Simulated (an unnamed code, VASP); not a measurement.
# C: VASP beside the unnamed code

Aim: how closely do two programs agree when they are given the same cell, functional and k mesh? The cell is taken from a series of runs on this material, whose earlier steps may have relaxed, scaled, displaced or heated it; both programs get it as it stands.

Calculated with the unnamed code; plane waves, with VASP 6.6.1 beside it; PBEsol.

**1. The starting structure**

The cell holds 2 atoms: 2 C. Its edges and angles: a = 2.459 Å, b = 2.440 Å, c = 23.800 Å, α = 90.0°, β = 90.0°, γ = 120.2°. Vacuum lies along c.

**2. VASP: zone-centre phonons, PBEsol, pair 1**

Second derivatives magnify differences that forces hide, and they need a tight electronic threshold.

Lines of VASP's logs that name or quote its potential files are left out.

INCAR reads:

```
SYSTEM = C
PREC = Accurate
ENCUT = 600
EDIFF = 1E-08
NELM = 120
ISMEAR = 1
SIGMA = 0.2
LREAL = .FALSE.
ALGO = Normal
GGA = PS
NBANDS = 10
LORBIT = 11
LWAVE = .FALSE.
LCHARG = .FALSE.
ISIF = 2
IBRION = 8
LASPH = .TRUE.
GGA_COMPAT = .FALSE.
EFERMI = MIDGAP
NELMDL = -8
KPAR = 2
```

POSCAR reads:

```
C
1.0
    2.4586489630      0.0000000000      0.0000000000
   -1.2293244815      2.1079599363      0.0000000000
    0.0000000000      0.0000000000     23.8000000000
C
2
Direct
    0.3330665394      0.6661330788      0.4201680672
    0.6669334606      0.3338669212      0.4201680672
```

KPOINTS reads:

```
Automatic mesh
0
Gamma
24 24 1
0 0 0
```

PAW data sets: C (PBE family, release 64).

The run is started by

```sh
mpirun -np 2 vasp_std
```

Numbers of over 12 decimals in the logs are rounded to 6 here.

What it wrote:

```text
[banner, memory and clock lines left out]
running    2 mpi-ranks, on    1 nodes
 distrk:  each k-point on    1 cores,    2 groups
 distr:  one band on    1 cores,    1 groups

 POSCAR found type information on POSCAR C
 POSCAR found :  1 types and       2 ions
|                                                                             |
|               ----> ADVICE to this user running VASP <----                  |
|                                                                             |
|     You enforced a specific xc type in the INCAR file but a different       |
|     [... a line on the potential file left out ...]
|     I HOPE YOU KNOW WHAT YOU ARE DOING!                                     |
|                                                                             |

 LDA part: xc-table for (Slater+PW92), standard interpolation
 POSCAR, INCAR and KPOINTS ok, starting setup
 FFT: planning ... GRIDC
 FFT: planning ... GRID_SOFT
 FFT: planning ... GRID
 WAVECAR not read
 entering main loop
       N       E                     dE             d eps       ncg     rms          rms(c)
DAV:   1     0.653818039450E+02    0.65382E+02   -0.33755E+03  3140   0.635E+02
DAV:   2    -0.144936349556E+02   -0.79875E+02   -0.65148E+02  4468   0.123E+02
DAV:   3    -0.205654166851E+02   -0.60718E+01   -0.60676E+01  4430   0.487E+01
DAV:   4    -0.206302225698E+02   -0.64806E-01   -0.64798E-01  5144   0.551E+00
DAV:   5    -0.206304578783E+02   -0.23531E-03   -0.23530E-03  4446   0.265E-01
DAV:   6    -0.206304589095E+02   -0.10312E-05   -0.10301E-05  4930   0.185E-02
DAV:   7    -0.206304589201E+02   -0.10600E-07   -0.11212E-07  4736   0.131E-03
DAV:   8    -0.206304589204E+02   -0.31429E-09   -0.68276E-10  5056   0.989E-05    0.653E+00
DAV:   9    -0.196566157223E+02    0.97384E+00   -0.89310E-01  3698   0.561E+00    0.380E+00
DAV:  10    -0.192866886929E+02    0.36993E+00   -0.12001E+00  4242   0.643E+00    0.924E-01
DAV:  11    -0.192819509261E+02    0.47378E-02   -0.24268E-02  4168   0.106E+00    0.121E-01
DAV:  12    -0.192810796486E+02    0.87128E-03   -0.76094E-04  4452   0.164E-01    0.851E-02
DAV:  13    -0.192787269365E+02    0.23527E-02   -0.47657E-03  3942   0.283E-01    0.737E-02
DAV:  14    -0.192791530178E+02   -0.42608E-03   -0.86876E-05  4252   0.589E-02    0.420E-02
[...]
DAV:  18    -0.192806705290E+02   -0.15992E-03   -0.12204E-05  3760   0.123E-02    0.207E-03
DAV:  19    -0.192806862557E+02   -0.15727E-04   -0.37862E-07  4124   0.280E-03    0.172E-03
DAV:  20    -0.192806991354E+02   -0.12880E-04   -0.19785E-07  3594   0.219E-03    0.498E-04
DAV:  21    -0.192807006856E+02   -0.15503E-05   -0.74739E-09  4178   0.510E-04    0.162E-04
DAV:  22    -0.192807022432E+02   -0.15576E-05   -0.16402E-08  3444   0.498E-04    0.170E-04
DAV:  23    -0.192807023809E+02   -0.13774E-06   -0.66455E-10  4058   0.129E-04    0.382E-05
DAV:  24    -0.192807024422E+02   -0.61297E-07   -0.56462E-10  3498   0.992E-05    0.136E-05
DAV:  25    -0.192807024478E+02   -0.55105E-08   -0.20048E-11  4084   0.256E-05
   1 F= -.19280702E+02 E0= -.19280597E+02  d E =-.317043E-03
 Linear response reoptimize wavefunctions to high precision
DAV:   1    -0.192807024503E+02   -0.25697E-08   -0.60347E-12  3314   0.231E-05
DAV:   2    -0.192807024503E+02   -0.63665E-11    0.28307E-12  4988   0.812E-07
 Linear response DOF=           3
 Linear response progress:
  Degree of freedom:   1/  3
       N       E                     dE             d eps       ncg     rms          rms(c)
RMM:   1    -0.128370869613E+00   -0.12837E+00    0.26408E-03 12577   0.225E+00
RMM:   2    -0.118642232450E+00    0.97286E-02   -0.35292E-03 11113   0.473E-01    0.240E-01
RMM:   3    -0.118648728540E+00   -0.64961E-05   -0.67815E-04  8699   0.199E-01    0.130E-01
RMM:   4    -0.119670007371E+00   -0.10213E-02   -0.82937E-04  8594   0.197E-01    0.139E-02
RMM:   5    -0.119592951656E+00    0.77056E-04   -0.23339E-05  9398   0.316E-02    0.300E-03
RMM:   6    -0.119589674754E+00    0.32769E-05   -0.60124E-06  9799   0.521E-03    0.723E-04
RMM:   7    -0.119581116924E+00    0.85578E-05   -0.62529E-07 10675   0.166E-03    0.282E-04
RMM:   8    -0.119582860864E+00   -0.17439E-05    0.18362E-07 10612   0.629E-04    0.385E-05
RMM:   9    -0.119582588036E+00    0.27283E-06   -0.33256E-08 12147   0.224E-04    0.108E-05
RMM:  10    -0.119582670326E+00   -0.82290E-07   -0.78405E-08 12245   0.114E-04    0.401E-06
RMM:  11    -0.119582663660E+00    0.66663E-08   -0.98576E-08 12977   0.890E-05    0.229E-06
 first order change of Fermi-energy  -0.19328E-04
 force on displaced ion       1 direction 1 : -55.157  -0.008   0.000
 Linear response progress:
  Degree of freedom:   2/  3
       N       E                     dE             d eps       ncg     rms          rms(c)
RMM:   1    -0.126914235075E+00   -0.12691E+00    0.18026E-02  6726   0.224E+00
RMM:   2    -0.118310528774E+00    0.86037E-02   -0.50400E-03  6089   0.491E-01    0.241E-01
RMM:   3    -0.118327444171E+00   -0.16915E-04   -0.86053E-04  4641   0.201E-01    0.130E-01
RMM:   4    -0.119394031098E+00   -0.10666E-02   -0.86510E-04  4694   0.197E-01    0.140E-02
RMM:   5    -0.119305680650E+00    0.88350E-04   -0.22787E-05  5484   0.335E-02    0.284E-03
RMM:   6    -0.119306804202E+00   -0.11236E-05   -0.88786E-07  5970   0.560E-03    0.108E-03
RMM:   7    -0.119299962478E+00    0.68417E-05   -0.91720E-09  5749   0.201E-03    0.449E-04
RMM:   8    -0.119303332942E+00   -0.33705E-05   -0.97377E-08  5913   0.893E-04    0.167E-04
RMM:   9    -0.119301194974E+00    0.21380E-05   -0.13461E-08  6112   0.387E-04    0.255E-05
RMM:  10    -0.119301159772E+00    0.35201E-07    0.20808E-08  6613   0.132E-04    0.905E-06
RMM:  11    -0.119301200867E+00   -0.41094E-07    0.56395E-09  6905   0.879E-05    0.908E-06
RMM:  12    -0.119301066758E+00    0.13411E-06   -0.33487E-08  7043   0.977E-05    0.865E-06
RMM:  13    -0.119301131694E+00   -0.64936E-07   -0.11406E-08  7101   0.690E-05    0.288E-06
RMM:  14    -0.119301154857E+00   -0.23164E-07    0.64905E-08  7112   0.664E-05    0.114E-06
RMM:  15    -0.119301158128E+00   -0.32710E-08    0.76337E-08  7116   0.638E-05    0.173E-06
 first order change of Fermi-energy   0.45030E-01
 force on displaced ion       1 direction 2 :  -0.000 -56.270   0.000
 Linear response progress:
  Degree of freedom:   3/  3
       N       E                     dE             d eps       ncg     rms          rms(c)
RMM:   1    -0.149960361945E+00   -0.14996E+00    0.62527E-02  5613   0.206E+00
RMM:   2    -0.150367270781E+00   -0.40691E-03   -0.22454E-03  5510   0.315E-01    0.189E-01
RMM:   3    -0.150129268679E+00    0.23800E-03   -0.71602E-04  6041   0.167E-01    0.977E-02
RMM:   4    -0.150349771978E+00   -0.22050E-03   -0.36307E-04  5883   0.118E-01    0.177E-02
RMM:   5    -0.150183712808E+00    0.16606E-03   -0.32981E-05  5801   0.322E-02    0.265E-03
RMM:   6    -0.150184646765E+00   -0.93396E-06   -0.81736E-07  5950   0.554E-03    0.112E-03
RMM:   7    -0.150175577699E+00    0.90691E-05   -0.14645E-07  6294   0.229E-03    0.315E-04
RMM:   8    -0.150185850113E+00   -0.10272E-04   -0.11161E-07  6286   0.132E-03    0.261E-04
RMM:   9    -0.150184428326E+00    0.14218E-05   -0.36494E-08  6308   0.527E-04    0.112E-04
RMM:  10    -0.150184699015E+00   -0.27069E-06   -0.84690E-08  6992   0.656E-04    0.384E-05
RMM:  11    -0.150184772890E+00   -0.73875E-07   -0.45241E-08  7194   0.254E-04    0.270E-05
RMM:  12    -0.150184793121E+00   -0.20230E-07   -0.43101E-08  7147   0.232E-04    0.102E-05
RMM:  13    -0.150184798340E+00   -0.52198E-08   -0.35680E-08  7212   0.132E-04    0.498E-06
 first order change of Fermi-energy   0.50073E-04
 force on displaced ion       1 direction 3 :  -0.000   0.000 -16.868
 Linear response finished
```

Hardware: 2 MPI ranks of Intel Xeon 6975P-C (Granite Rapids), shared host.

From OUTCAR (step 2):

```text
ion  position               nearest neighbor table
   1  0.333  0.666  0.420-   2 1.41   2 1.41   2 1.41
   2  0.667  0.334  0.420-   1 1.41   1 1.41   1 1.41

  LATTYP: Found a base centered orthorhombic cell.
 ALAT       =     2.4586489630
 B/A-ratio  =     1.7147302995
 C/A-ratio  =     9.6801130857

 Subroutine GETGRP returns: Found  8 space group operations
 (whereof  4 operations were pure point group operations)

The static configuration has the point symmetry C_2v.
 The point group associated with its full space group is D_2h.

 Found    157 irreducible k-points:

   k-points           NKPTS =    157   k-points in BZ     NKDIM =    157   number of bands    NBANDS=     10

   dimension x,y,z NGX =    20 NGY =   20 NGZ =  192
   dimension x,y,z NGXF=    40 NGYF=   40 NGZF=  384

   ENCUT  =  600.0 eV  44.10 Ry    6.64 a.u.   4.91  4.87 47.53*2*pi/ulx,y,z

   NELECT =       8.0000    total number of electrons

 k-points in reciprocal lattice and weights: Automatic mesh
   0.00000000  0.00000000  0.00000000       0.002
   0.04166667  0.00000000  0.00000000       0.007
   0.08333333 -0.00000000  0.00000000       0.007
   0.12500000  0.00000000  0.00000000       0.007
   0.16666667 -0.00000000  0.00000000       0.007
   0.20833333  0.00000000  0.00000000       0.007
   0.25000000  0.00000000  0.00000000       0.007
   0.29166667  0.00000000  0.00000000       0.007
   0.33333333 -0.00000000  0.00000000       0.007
[...]
0.08333333  0.45833333  0.00000000       0.003
   0.00000000  0.50000000  0.00000000       0.002

 average (electrostatic) potential at core
       1 -58.4461       2 -58.4461

  Total        0.3046038      1.2445573     -0.0363101      0.0000000      0.0000000      0.0000000
  in kB        3.9564902     16.1655190     -0.4716306      0.0000000      0.0000000      0.0000000
  external PRESSURE =       6.5501262 kB  Pullay stress =       0.0000000 kB

  energy-cutoff  :      600.00
  volume of cell :      123.35
      direct lattice vectors                 reciprocal lattice vectors
     2.458648963  0.000000000  0.000000000     0.406727441  0.237196159  0.000000000
    -1.229324481  2.107959936  0.000000000     0.000000000  0.474392318  0.000000000
     0.000000000  0.000000000 23.800000000     0.000000000  0.000000000  0.042016807

 POSITION                                       TOTAL-FORCE (eV/Angst)
 -----------------------------------------------------------------------------------
      0.00000      1.40418     10.00000         0.000000     -0.002246      0.000000
      1.22932      0.70378     10.00000        -0.000000      0.002246      0.000000
 -----------------------------------------------------------------------------------
    total drift:                                0.000000      0.000000      0.000003

 Eigenvectors and eigenvalues of the dynamical matrix
 ----------------------------------------------------

   1 f  =   47.853537 THz   300.672643 2PiTHz 1596.222189 cm-1   197.906239 meV
             X         Y         Z           dx          dy          dz
      0.000000  1.404182 10.000000     0.000000   -0.707107    0.000000
      1.229324  0.703778 10.000000    -0.000000    0.707107    0.000000

   2 f  =   47.378128 THz   297.685558 2PiTHz 1580.364240 cm-1   195.940105 meV
             X         Y         Z           dx          dy          dz
      0.000000  1.404182 10.000000    -0.707107    0.000000   -0.000000
      1.229324  0.703778 10.000000     0.707107    0.000000    0.000000

   3 f  =   26.200384 THz   164.621867 2PiTHz  873.950734 cm-1   108.356032 meV
             X         Y         Z           dx          dy          dz
      0.000000  1.404182 10.000000     0.000000   -0.000000   -0.707107
      1.229324  0.703778 10.000000     0.000000    0.000000    0.707107

   4 f  =    0.000000 THz     0.000001 2PiTHz    0.000005 cm-1     0.000001 meV
             X         Y         Z           dx          dy          dz
      0.000000  1.404182 10.000000     0.000000   -0.000000   -0.707107
      1.229324  0.703778 10.000000     0.000000    0.000000   -0.707107

   5 f  =    0.000000 THz     0.000001 2PiTHz    0.000005 cm-1     0.000001 meV
             X         Y         Z           dx          dy          dz
      0.000000  1.404182 10.000000     0.230204   -0.668585    0.000000
      1.229324  0.703778 10.000000     0.230204   -0.668585    0.000000

   6 f/i=    0.000000 THz     0.000003 2PiTHz    0.000014 cm-1     0.000002 meV
             X         Y         Z           dx          dy          dz
      0.000000  1.404182 10.000000    -0.668585   -0.230204    0.000000
      1.229324  0.703778 10.000000    -0.668585   -0.230204    0.000000

 ELASTIC MODULI CONTR FROM IONIC RELAXATION (kBar)
 Direction    XX          YY          ZZ          XY          YZ          ZX
 --------------------------------------------------------------------------------
 XX         -32.8905     37.9201      0.0052     -0.0000      0.0000      0.0000
 YY          37.9201    -43.7188     -0.0060      0.0000     -0.0000      0.0000
 ZZ           0.0052     -0.0060     -0.0000      0.0000     -0.0000      0.0000
 XY          -0.0000      0.0000      0.0000    -34.4461     -0.0000      0.0000
 YZ           0.0000     -0.0000     -0.0000     -0.0000     -0.0000      0.0000
 ZX           0.0000      0.0000      0.0000      0.0000      0.0000      0.0000
 --------------------------------------------------------------------------------
```

The gap is under twice the smearing width, so the edge states are partly filled and the run can't tell a small gap from a semimetal. Methfessel-Paxton smearing is not meant for a cell with a gap.

(Part 1 of 2 ends here.)

[Lines on the potential files, build, host, timing and source positions are cut from VASP's logs without a mark.]

[Logs are printed without paths, hosts, clocks, repeated set-up lines and the standing remarks that a program may print on its own settings, such as how far it seeks lower states.]

[Hosts, paths, dates, database ids (printed as entryN), source tags and the programs' standing remarks are cut or masked in the printed files.]

[VASP runs that did not converge can be left out without a line of their own.]
